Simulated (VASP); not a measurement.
These are PBE GGA, VASP's PBE PAW potentials (set 64) (plane waves; VASP) values and carry that method's errors.

VASP input:

File KPOINTS:
```
kpoints
0
gamma
 7 7 4
0 0 0
```

POSCAR:
```
ZrSe2
1
    1.8850000000    -3.2649160000     0.0000000000
    1.8850000000     3.2649160000     0.0000000000
    0.0000000000     0.0000000000     6.1400000000
Zr Se
1 2
Direct
  0.0000000000   0.0000000000   0.0000000000
  0.3333330000   0.6666670000   0.2550000000
  0.6666670000   0.3333330000   0.7450000000
```

INCAR:
```
EDIFFG = -0.01
LREAL = .FALSE.   ! projection in real space or not
ISMEAR = 0   ! Gaussian
IBRION = 2   ! conjugate gradients
LCHARG = .FALSE.
LASPH = .TRUE.   ! aspherical one-centre terms
SIGMA = 0.05   ! width (eV)
SYSTEM = ZrSe2
EDIFF = 1E-6
PREC = Accurate
ENCUT = 520   ! plane-wave cut-off (eV)
LMAXMIX = 4   ! l cut-off of mixed one-centre charges
ALGO = Normal   ! blocked Davidson
ISIF = 3   ! ions, shape and volume
NELM = 100   ! most electronic steps
NSW = 60   ! most ionic steps
LWAVE = .FALSE.
GGA = PE   ! PBE
```

POTCAR, in this order: Zr_sv Se (PBE.64 set). Program: vasp_std.

What VASP printed:

File OSZICAR:
```
...
DAV:   3    -0.195929023820E+02    0.13873E-02   -0.42075E-03  1352   0.424E-01    0.871E-02
DAV:   4    -0.195928708178E+02    0.31564E-04   -0.55428E-04  1520   0.140E-01    0.679E-02
DAV:   5    -0.195929257993E+02   -0.54982E-04   -0.19543E-04  1616   0.754E-02    0.150E-02
DAV:   6    -0.195929278479E+02   -0.20486E-05   -0.16702E-05  1104   0.264E-02    0.584E-03
DAV:   7    -0.195929279251E+02   -0.77186E-07   -0.35349E-06  1048   0.112E-02
  13 F= -.19592928E+02 E0= -.19592928E+02  d E =-.573209E-03
       N       E                     dE             d eps       ncg     rms          rms(c)
DAV:   1    -0.195932344400E+02   -0.30659E-03   -0.11187E-02   920   0.889E-01    0.124E-01
DAV:   2    -0.195929939186E+02    0.24052E-03   -0.10283E-03   976   0.267E-01    0.471E-02
DAV:   3    -0.195929447795E+02    0.49139E-04   -0.15517E-04  1352   0.814E-02    0.166E-02
DAV:   4    -0.195929429981E+02    0.17814E-05   -0.18893E-05  1520   0.257E-02    0.128E-02
DAV:   5    -0.195929432533E+02   -0.25526E-06   -0.75795E-06  1512   0.149E-02
  14 F= -.19592943E+02 E0= -.19592943E+02  d E =-.588537E-03
       N       E                     dE             d eps       ncg     rms          rms(c)
DAV:   1    -0.195934324453E+02   -0.48945E-03   -0.23596E-02   896   0.116E+00    0.133E-01
DAV:   2    -0.195931286781E+02    0.30377E-03   -0.16714E-03   984   0.333E-01    0.559E-02
DAV:   3    -0.195930602678E+02    0.68410E-04   -0.21640E-04  1352   0.961E-02    0.248E-02
DAV:   4    -0.195930571626E+02    0.31051E-05   -0.29204E-05  1400   0.302E-02    0.159E-02
DAV:   5    -0.195930582673E+02   -0.11047E-05   -0.15396E-05  1496   0.218E-02    0.742E-03
DAV:   6    -0.195930578389E+02    0.42840E-06   -0.15270E-06   584   0.943E-03
  15 F= -.19593058E+02 E0= -.19593058E+02  d E =-.114586E-03
       N       E                     dE             d eps       ncg     rms          rms(c)
DAV:   1    -0.195966459409E+02   -0.35877E-02   -0.21127E-01   896   0.348E+00    0.398E-01
DAV:   2    -0.195939380351E+02    0.27079E-02   -0.14990E-02   992   0.998E-01    0.168E-01
DAV:   3    -0.195933160127E+02    0.62202E-03   -0.18862E-03  1344   0.284E-01    0.744E-02
DAV:   4    -0.195932915794E+02    0.24433E-04   -0.26784E-04  1400   0.920E-02    0.479E-02
DAV:   5    -0.195933122321E+02   -0.20653E-04   -0.13136E-04  1512   0.634E-02    0.211E-02
DAV:   6    -0.195933125083E+02   -0.27620E-06   -0.13698E-05  1136   0.270E-02    0.480E-03
DAV:   7    -0.195933123576E+02    0.15066E-06   -0.13923E-06   568   0.911E-03
  16 F= -.19593312E+02 E0= -.19593312E+02  d E =-.369104E-03
       N       E                     dE             d eps       ncg     rms          rms(c)
DAV:   1    -0.196066370816E+02   -0.13325E-01   -0.84082E-01   896   0.694E+00    0.792E-01
DAV:   2    -0.195959333102E+02    0.10704E-01   -0.60122E-02  1000   0.200E+00    0.336E-01
DAV:   3    -0.195934362292E+02    0.24971E-02   -0.72536E-03  1352   0.559E-01    0.149E-01
DAV:   4    -0.195933256601E+02    0.11057E-03   -0.11236E-03  1416   0.189E-01    0.958E-02
DAV:   5    -0.195934188655E+02   -0.93205E-04   -0.49733E-04  1536   0.122E-01    0.400E-02
DAV:   6    -0.195934243572E+02   -0.54917E-05   -0.50552E-05  1128   0.515E-02    0.879E-03
DAV:   7    -0.195934253089E+02   -0.95168E-06   -0.76370E-06  1384   0.180E-02
  17 F= -.19593425E+02 E0= -.19593425E+02  d E =-.482056E-03
       N       E                     dE             d eps       ncg     rms          rms(c)
DAV:   1    -0.195936259305E+02   -0.20157E-03   -0.15623E-02   896   0.818E-01    0.709E-02
DAV:   2    -0.195935325645E+02    0.93366E-04   -0.91460E-04  1000   0.200E-01    0.337E-02
DAV:   3    -0.195935132965E+02    0.19268E-04   -0.50274E-05  1296   0.444E-02    0.202E-02
DAV:   4    -0.195935090102E+02    0.42862E-05   -0.22504E-05  1272   0.257E-02    0.734E-03
DAV:   5    -0.195935088501E+02    0.16016E-06   -0.37136E-06  1056   0.102E-02
  18 F= -.19593509E+02 E0= -.19593509E+02  d E =-.835412E-04
       N       E                     dE             d eps       ncg     rms          rms(c)
DAV:   1    -0.195942291408E+02   -0.72013E-03   -0.84590E-02   896   0.190E+00    0.165E-01
DAV:   2    -0.195937326470E+02    0.49649E-03   -0.48904E-03  1000   0.464E-01    0.778E-02
DAV:   3    -0.195936263556E+02    0.10629E-03   -0.26979E-04  1288   0.103E-01    0.472E-02
DAV:   4    -0.195936031244E+02    0.23231E-04   -0.12194E-04  1264   0.596E-02    0.172E-02
DAV:   5    -0.195936033245E+02   -0.20016E-06   -0.20644E-05  1352   0.234E-02    0.117E-02
DAV:   6    -0.195936031431E+02    0.18143E-06   -0.24140E-06   904   0.122E-02
  19 F= -.19593603E+02 E0= -.19593603E+02  d E =-.177834E-03
       N       E                     dE             d eps       ncg     rms          rms(c)
DAV:   1    -0.195936326605E+02   -0.29336E-04   -0.37224E-03   896   0.399E-01    0.344E-02
DAV:   2    -0.195936107062E+02    0.21954E-04   -0.21693E-04  1000   0.974E-02    0.159E-02
DAV:   3    -0.195936064315E+02    0.42748E-05   -0.12219E-05  1280   0.217E-02    0.961E-03
DAV:   4    -0.195936054740E+02    0.95748E-06   -0.50863E-06   968   0.123E-02
  20 F= -.19593605E+02 E0= -.19593605E+02  d E =-.180165E-03
       N       E                     dE             d eps       ncg     rms          rms(c)
DAV:   1    -0.195937682017E+02   -0.16177E-03   -0.51484E-03   896   0.543E-01    0.492E-02
DAV:   2    -0.195936914905E+02    0.76711E-04   -0.35301E-04  1056   0.123E-01    0.240E-02
DAV:   3    -0.195936790571E+02    0.12433E-04   -0.27657E-05  1208   0.325E-02    0.113E-02
DAV:   4    -0.195936762615E+02    0.27955E-05   -0.10728E-05  1368   0.200E-02    0.391E-03
DAV:   5    -0.195936761233E+02    0.13821E-06   -0.13231E-06   552   0.622E-03
  21 F= -.19593676E+02 E0= -.19593676E+02  d E =-.706493E-04
       N       E                     dE             d eps       ncg     rms          rms(c)
DAV:   1    -0.195946646520E+02   -0.98839E-03   -0.46831E-02   896   0.163E+00    0.149E-01
DAV:   2    -0.195939677788E+02    0.69687E-03   -0.32701E-03  1056   0.374E-01    0.720E-02
DAV:   3    -0.195938546665E+02    0.11311E-03   -0.24647E-04  1200   0.980E-02    0.335E-02
DAV:   4    -0.195938296085E+02    0.25058E-04   -0.95892E-05  1376   0.600E-02    0.112E-02
DAV:   5    -0.195938298231E+02   -0.21469E-06   -0.13814E-05  1312   0.182E-02    0.692E-03
DAV:   6    -0.195938296297E+02    0.19344E-06   -0.19546E-06   728   0.982E-03
  22 F= -.19593830E+02 E0= -.19593830E+02  d E =-.224156E-03
       N       E                     dE             d eps       ncg     rms          rms(c)
DAV:   1    -0.195972178202E+02   -0.33880E-02   -0.18640E-01   896   0.326E+00    0.299E-01
DAV:   2    -0.195944211728E+02    0.27966E-02   -0.13277E-02  1056   0.753E-01    0.144E-01
DAV:   3    -0.195939717599E+02    0.44941E-03   -0.96680E-04  1200   0.194E-01    0.671E-02
DAV:   4    -0.195938690905E+02    0.10267E-03   -0.38904E-04  1344   0.122E-01    0.221E-02
DAV:   5    -0.195938713732E+02   -0.22826E-05   -0.56002E-05  1320   0.368E-02    0.139E-02
DAV:   6    -0.195938716281E+02   -0.25499E-06   -0.78017E-06  1168   0.193E-02
  23 F= -.19593872E+02 E0= -.19593872E+02  d E =-.266154E-03
       N       E                     dE             d eps       ncg     rms          rms(c)
DAV:   1    -0.195943208435E+02   -0.44947E-03   -0.23823E-02   896   0.116E+00    0.107E-01
DAV:   2    -0.195939675553E+02    0.35329E-03   -0.16466E-03  1056   0.266E-01    0.517E-02
DAV:   3    -0.195939088109E+02    0.58744E-04   -0.12531E-04  1200   0.696E-02    0.241E-02
DAV:   4    -0.195938962452E+02    0.12566E-04   -0.47917E-05  1368   0.425E-02    0.795E-03
DAV:   5    -0.195938970091E+02   -0.76389E-06   -0.66488E-06  1144   0.127E-02
  24 F= -.19593897E+02 E0= -.19593897E+02  d E =-.291535E-03
```

OUTCAR:
```
------------------------ aborting loop because EDIFF is reached ----------------------------------------
  FORCE on cell =-STRESS in cart. coord.  units (eV):
  Direction    XX          YY          ZZ          XY          YZ          ZX
  --------------------------------------------------------------------------------------
  Total        0.0257950      0.0257950      0.0204172     -0.0000000      0.0000000      0.0000000
  in kB        0.4844795      0.4844796      0.3834739     -0.0000000      0.0000000      0.0000000
  external PRESSURE =       0.4508110 kB  Pullay stress =       0.0000000 kB
  volume of cell :       85.30
      direct lattice vectors                 reciprocal lattice vectors
     1.901128612 -3.292851581 -0.000000000     0.263001670 -0.151844074  0.000000000
     1.901128612  3.292851581  0.000000000     0.263001670  0.151844074 -0.000000000
    -0.000000000  0.000000000  6.813303358    -0.000000000 -0.000000000  0.146771683
  FREE ENERGIE OF THE ION-ELECTRON SYSTEM (eV)
  ---------------------------------------------------
  free  energy   TOTEN  =       -19.5938970091 eV

  energy  without entropy=      -19.5938970091  energy(sigma->0) =      -19.59389701

 reached required accuracy - stopping structural energy minimisation
```
(Selected blocks of OUTCAR.)

**CONTCAR**
```
ZrSe2
   1.00000000000000
     1.9011286122216948   -3.2928515813574903   -0.0000000000000000
     1.9011286122216948    3.2928515813574903    0.0000000000000000
    -0.0000000000000000    0.0000000000000000    6.8133033583188052
  Zr              Se
     1     2
Direct
     0.0000000000000000    0.0000000000000000    0.0000000000000000
     0.3333330000000032    0.6666669999999968    0.2322056582045694
     0.6666669999999968    0.3333330000000032    0.7677943417954305
```

Energy and stress use the plane-wave basis of the starting cell. Without a dispersion term in the relaxation, distances and binding between the weakly bound layers, chains or molecules are unreliable, and so is what depends on them.

The compound is ZrSe2 in the 1T layered structure. This run relaxes it. Symmetry was kept, so distortions that lower it aren't found.
